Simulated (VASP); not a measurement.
All values below come from PBE GGA, VASP's PBE PAW potentials (set 64) (plane waves; VASP).

VASP ran on this input.

File POSCAR:
```
Re
1
    2.7495150000     0.0000000000     0.0000000000
   -1.3747580000     2.3811500000     0.0000000000
    0.0000000000     0.0000000000     8.8843230000
Re
4
Direct
  0.0000000000   0.0000000000   0.0000000000
  0.0000000000   0.0000000000   0.5000000000
  0.3333330000   0.6666670000   0.2500000000
  0.6666670000   0.3333330000   0.7500000000
```

### INCAR
```
ALGO=Normal
EDIFF=1E-04
EDIFFG=-0.01
ENCUT=210
GGA=PE
IBRION=2
ISIF=3
ISMEAR=0
LASPH=.True.
LCHARG=.False.
LMAXMIX=6
LREAL=.False.
LWAVE=.False.
NELM=100
NSW=50
PREC=Accurate
SIGMA=0.272
SYSTEM=Re
```

### KPOINTS
```
Automatic mesh
0
Gamma
8 8 8
0 0 0
```

POTCAR, in this order: Re (PBE.64 set). Program: vasp_std.

The run wrote:

File OSZICAR:
```
       N       E                     dE             d eps       ncg     rms          rms(c)
DAV:   1     0.749308930459E+02    0.74931E+02   -0.79165E+03  3072   0.100E+03
DAV:   2    -0.350828184561E+02   -0.11001E+03   -0.10389E+03  2774   0.518E+02
DAV:   3    -0.503794797991E+02   -0.15297E+02   -0.14377E+02  3424   0.114E+02
DAV:   4    -0.519869397490E+02   -0.16075E+01   -0.14703E+01  3320   0.461E+01
DAV:   5    -0.522989960756E+02   -0.31206E+00   -0.29476E+00  3384   0.141E+01    0.611E+01
DAV:   6    -0.503299998475E+02    0.19690E+01   -0.25512E+00  3384   0.204E+01    0.270E+01
DAV:   7    -0.496056495430E+02    0.72435E+00   -0.18052E+00  3440   0.171E+01    0.597E-01
DAV:   8    -0.495971404829E+02    0.85091E-02   -0.11859E-01  3352   0.286E+00    0.242E-01
DAV:   9    -0.495991865453E+02   -0.20461E-02   -0.36039E-02  3528   0.136E+00    0.146E-01
DAV:  10    -0.496009175902E+02   -0.17310E-02   -0.15566E-02  2672   0.520E-01    0.624E-02
DAV:  11    -0.496019347042E+02   -0.10171E-02   -0.89842E-03  2432   0.303E-01    0.913E-02
DAV:  12    -0.496025383804E+02   -0.60368E-03   -0.56702E-03  2296   0.201E-01    0.319E-02
DAV:  13    -0.496029011742E+02   -0.36279E-03   -0.35258E-03  2136   0.153E-01    0.329E-02
DAV:  14    -0.496031194573E+02   -0.21828E-03   -0.21366E-03  1992   0.102E-01    0.187E-02
DAV:  15    -0.496032544394E+02   -0.13498E-03   -0.13341E-03  1840   0.739E-02    0.224E-02
DAV:  16    -0.496033459025E+02   -0.91463E-04   -0.88044E-04  1760   0.629E-02
   1 F= -.49603346E+02 E0= -.49553735E+02  d E =-.496033E+02
       N       E                     dE             d eps       ncg     rms          rms(c)
DAV:   1    -0.495613886120E+02    0.41866E-01   -0.86152E+00  2210   0.735E+01    0.102E+01
DAV:   2    -0.495350418941E+02    0.26347E-01   -0.37805E-01  2992   0.106E+01    0.474E+00
DAV:   3    -0.495025709859E+02    0.32471E-01   -0.10696E-01  3126   0.470E+00    0.934E-01
DAV:   4    -0.495032967962E+02   -0.72581E-03   -0.69650E-03  3316   0.900E-01    0.190E-01
DAV:   5    -0.495033028935E+02   -0.60973E-05   -0.13312E-03  2728   0.416E-01    0.633E-02
DAV:   6    -0.495033308291E+02   -0.27936E-04   -0.72161E-04  2088   0.316E-01
   2 F= -.49503331E+02 E0= -.49449087E+02  d E =0.100015E+00
       N       E                     dE             d eps       ncg     rms          rms(c)
DAV:   1    -0.496302041622E+02   -0.12690E+00   -0.70987E+00  2026   0.759E+01    0.946E+00
DAV:   2    -0.496330569012E+02   -0.28527E-02   -0.39051E-01  3152   0.118E+01    0.389E+00
DAV:   3    -0.496080055169E+02    0.25051E-01   -0.64218E-02  3180   0.395E+00    0.653E-01
DAV:   4    -0.496083284161E+02   -0.32290E-03   -0.52832E-03  3452   0.837E-01    0.302E-01
DAV:   5    -0.496081689629E+02    0.15945E-03   -0.15654E-03  2838   0.502E-01    0.150E-01
DAV:   6    -0.496081205951E+02    0.48368E-04   -0.62410E-04  1978   0.391E-01
   3 F= -.49608121E+02 E0= -.49557370E+02  d E =-.477469E-02
       N       E                     dE             d eps       ncg     rms          rms(c)
DAV:   1    -0.496081436338E+02    0.25329E-04   -0.14750E-03  2290   0.103E+00    0.156E-01
DAV:   2    -0.496081325690E+02    0.11065E-04   -0.60401E-05  1298   0.181E-01
   4 F= -.49608133E+02 E0= -.49557457E+02  d E =-.478667E-02
       N       E                     dE             d eps       ncg     rms          rms(c)
DAV:   1    -0.496081342036E+02    0.94302E-05   -0.98279E-05  1300   0.268E-01    0.856E-03
DAV:   2    -0.496081385970E+02   -0.43934E-05   -0.51569E-05  1256   0.103E-01
   5 F= -.49608139E+02 E0= -.49557439E+02  d E =-.479269E-02
       N       E                     dE             d eps       ncg     rms          rms(c)
DAV:   1    -0.496091209552E+02   -0.98675E-03   -0.15594E-01  2860   0.672E+00    0.346E-01
DAV:   2    -0.496082657038E+02    0.85525E-03   -0.33272E-03  3178   0.522E-01    0.177E-01
DAV:   3    -0.496078455497E+02    0.42015E-03   -0.85177E-04  2440   0.313E-01    0.958E-02
DAV:   4    -0.496078475440E+02   -0.19943E-05   -0.10846E-04  1390   0.220E-01
   6 F= -.49607848E+02 E0= -.49556980E+02  d E =0.291053E-03
       N       E                     dE             d eps       ncg     rms          rms(c)
DAV:   1    -0.496088536881E+02   -0.10081E-02   -0.49162E-02  2872   0.372E+00    0.220E-01
DAV:   2    -0.496085841970E+02    0.26949E-03   -0.10994E-03  2802   0.311E-01    0.115E-01
DAV:   3    -0.496084539924E+02    0.13020E-03   -0.18332E-04  1334   0.234E-01    0.960E-02
DAV:   4    -0.496084483062E+02    0.56862E-05   -0.91246E-05  1202   0.196E-01
   7 F= -.49608448E+02 E0= -.49557676E+02  d E =-.309709E-03
       N       E                     dE             d eps       ncg     rms          rms(c)
DAV:   1    -0.496084633967E+02   -0.94044E-05   -0.16941E-03  2904   0.754E-01    0.377E-02
DAV:   2    -0.496084510218E+02    0.12375E-04   -0.23742E-05  1184   0.662E-02
   8 F= -.49608451E+02 E0= -.49557697E+02  d E =-.312425E-03
       N       E                     dE             d eps       ncg     rms          rms(c)
DAV:   1    -0.496084488167E+02    0.14580E-04   -0.71178E-05  1234   0.180E-01    0.290E-02
DAV:   2    -0.496084530254E+02   -0.42087E-05   -0.41680E-05  1156   0.121E-01
   9 F= -.49608453E+02 E0= -.49557702E+02  d E =-.314428E-03
       N       E                     dE             d eps       ncg     rms          rms(c)
DAV:   1    -0.496084542961E+02   -0.54794E-05   -0.92097E-06  1144   0.651E-02    0.101E-02
DAV:   2    -0.496084542089E+02    0.87293E-07   -0.58387E-06  1118   0.381E-02
  10 F= -.49608454E+02 E0= -.49557705E+02  d E =-.315612E-03
       N       E                     dE             d eps       ncg     rms          rms(c)
DAV:   1    -0.496084563047E+02   -0.20085E-05   -0.99408E-06  1116   0.652E-02    0.730E-03
DAV:   2    -0.496084571506E+02   -0.84598E-06   -0.64570E-06  1116   0.496E-02
  11 F= -.49608457E+02 E0= -.49557708E+02  d E =-.318554E-03
       N       E                     dE             d eps       ncg     rms          rms(c)
DAV:   1    -0.496084679566E+02   -0.11652E-04   -0.11441E-02  2414   0.269E+00    0.340E-01
DAV:   2    -0.496084095551E+02    0.58402E-04   -0.31922E-04  1756   0.307E-01
  12 F= -.49608410E+02 E0= -.49557517E+02  d E =0.475956E-04
       N       E                     dE             d eps       ncg     rms          rms(c)
DAV:   1    -0.496083974203E+02    0.70536E-04   -0.46818E-04  1906   0.448E-01    0.142E-02
DAV:   2    -0.496084044904E+02   -0.70701E-05   -0.73282E-05  1104   0.144E-01
  13 F= -.49608404E+02 E0= -.49557543E+02  d E =0.526602E-04
       N       E                     dE             d eps       ncg     rms          rms(c)
DAV:   1    -0.496084807022E+02   -0.83282E-04   -0.24012E-03  2502   0.118E+00    0.174E-01
DAV:   2    -0.496084690619E+02    0.11640E-04   -0.41181E-05  1104   0.139E-01
  14 F= -.49608469E+02 E0= -.49557667E+02  d E =-.119112E-04
       N       E                     dE             d eps       ncg     rms          rms(c)
DAV:   1    -0.496084754473E+02    0.52549E-05   -0.76035E-04  2168   0.739E-01    0.117E-01
DAV:   2    -0.496084705611E+02    0.48862E-05   -0.27064E-05  1104   0.142E-01
  15 F= -.49608471E+02 E0= -.49557704E+02  d E =-.134104E-04
       N       E                     dE             d eps       ncg     rms          rms(c)
DAV:   1    -0.496084951899E+02   -0.19743E-04   -0.49645E-03  2846   0.114E+00    0.450E-02
DAV:   2    -0.496084631349E+02    0.32055E-04   -0.36740E-05  1098   0.928E-02
  16 F= -.49608463E+02 E0= -.49557643E+02  d E =0.742615E-05
```

File OUTCAR:
```
------------------------ aborting loop because EDIFF is reached ----------------------------------------
  FORCE on cell =-STRESS in cart. coord.  units (eV):
  Direction    XX          YY          ZZ          XY          YZ          ZX
  --------------------------------------------------------------------------------------
  Total       -0.0179074     -0.0179074      0.0243348      0.0000000      0.0000000     -0.0000000
  in kB       -0.4899764     -0.4899765      0.6658400      0.0000001      0.0000000     -0.0000000
  external PRESSURE =      -0.1047043 kB  Pullay stress =       0.0000000 kB
  volume of cell :       58.56
      direct lattice vectors                 reciprocal lattice vectors
     2.759648477 -0.000000002  0.000000000     0.362364993  0.209211588  0.000000000
    -1.379824742  2.389925851 -0.000000000     0.000000000  0.418423023  0.000000000
     0.000000000 -0.000000000  8.878292334    -0.000000000 -0.000000000  0.112634273
 POSITION                                       TOTAL-FORCE (eV/Angst)
 -----------------------------------------------------------------------------------
      0.00000     -0.00000      8.87829        -0.000000     -0.000000     -0.000000
      0.00000     -0.00000      4.43915        -0.000000      0.000000     -0.000000
     -0.00000      1.59328      2.21957         0.000000      0.000000     -0.000000
      1.37983      0.79664      6.65872        -0.000000     -0.000000      0.000000
 -----------------------------------------------------------------------------------
    total drift:                                0.000000      0.000000      0.000000
  FREE ENERGIE OF THE ION-ELECTRON SYSTEM (eV)
  ---------------------------------------------------
  free  energy   TOTEN  =       -49.6084631349 eV

  energy  without entropy=      -49.5068222416  energy(sigma->0) =      -49.55764269

 reached required accuracy - stopping structural energy minimisation
```
(Selected blocks of OUTCAR.)

**CONTCAR**
```
Re
   1.00000000000000
     2.7596484766725489   -0.0000000021316374    0.0000000000000000
    -1.3798247420251022    2.3899258510852479   -0.0000000000000000
     0.0000000000000000   -0.0000000000000000    8.8782923337055966
  Re
     4
Direct
     0.0000000000000000    0.0000000000000000    1.0000000000000000
     0.0000000000000000    0.0000000000000000    0.5000000000000000
     0.3333330000000032    0.6666669999999968    0.2500000000000000
     0.6666669999999968    0.3333330000000032    0.7500000000000000
```

**OUTCAR**
```
 val. band max:        8.0789143746   @ k =   0.3750   0.1250   0.1250

 cond. band min:       8.0968767403   @ k =   0.0000   0.0000   0.2500


 Fermi energy:         8.0851162252

 k-point     1 :       0.0000    0.0000    0.0000
  band No.  band energies     occupation
      1      -1.9511      2.00000
      2       0.3786      2.00000
      3       0.4678      2.00000
      4       1.3200      2.00000
      5       5.5207      2.00000
      6       5.6049      2.00000
      7       6.0786      2.00000
      8       6.0786      2.00000
      9       6.0847      2.00000
     10       6.0847      2.00000
     11       6.4581      2.00000
     12       6.8061      2.00000
     13       6.8061      2.00000
     14       6.9031      2.00000
     15       6.9031      2.00000
     16       8.6217      0.00527
     17       8.6665      0.00250
     18       8.6665      0.00250

 k-point     2 :       0.1250    0.0000    0.0000
  band No.  band energies     occupation
      1      -1.3246      2.00000
      2       0.9463      2.00000
      3       1.0277      2.00000
      4       1.9001      2.00000
      5       4.8281      2.00000
      6       5.1932      2.00000
      7       5.5433      2.00000
      8       5.6048      2.00000
      9       6.0075      2.00000
     10       6.4837      2.00000
     11       6.5764      2.00000
     12       6.9614      2.00000
     13       7.1110      2.00000
     14       7.2630      1.99998
     15       7.3696      1.99980
     16       7.4153      1.99950
     17       8.1015      0.93206
     18       8.2333      0.44100

 k-point     3 :       0.2500    0.0000    0.0000
  band No.  band energies     occupation
      1       0.2374      2.00000
      2       1.8714      2.00000
      3       1.9261      2.00000
      4       2.8580      2.00000
      5       4.1242      2.00000
      6       4.3730      2.00000
      7       4.6566      2.00000
      8       4.9071      2.00000
      9       5.9133      2.00000
...
```

At this cut-off the stress carries a Pulay error, which pulls relaxed volumes low.  Unless said otherwise, spin-orbit coupling is left out, though it shifts the bands of the heavy elements here.

The structure comes from a computed database's Re entry. It is a double-hcp stacking of four layers, not the plain hcp (two layers) in which rhenium is found. It is a metal: the valence and conduction band edges in OUTCAR are only the mesh's levels next to the Fermi energy, not a gap. This run relaxes it. Symmetry was kept, so distortions that lower it aren't found. The k-mesh is coarse (spacing up to 0.33 per Å, 2π included), so the numbers may not be converged in it. The run is one of a series of settings (EDIFF = 1E-04, EDIFFG = -0.01, ENCUT = 210, IBRION = 2, ISIF = 3, NSW = 50, KPOINTS 8×8×8 Γ-centred mesh against the base run), some of them coarse on purpose. VASP warned that the highest band is occupied, so more bands are needed.
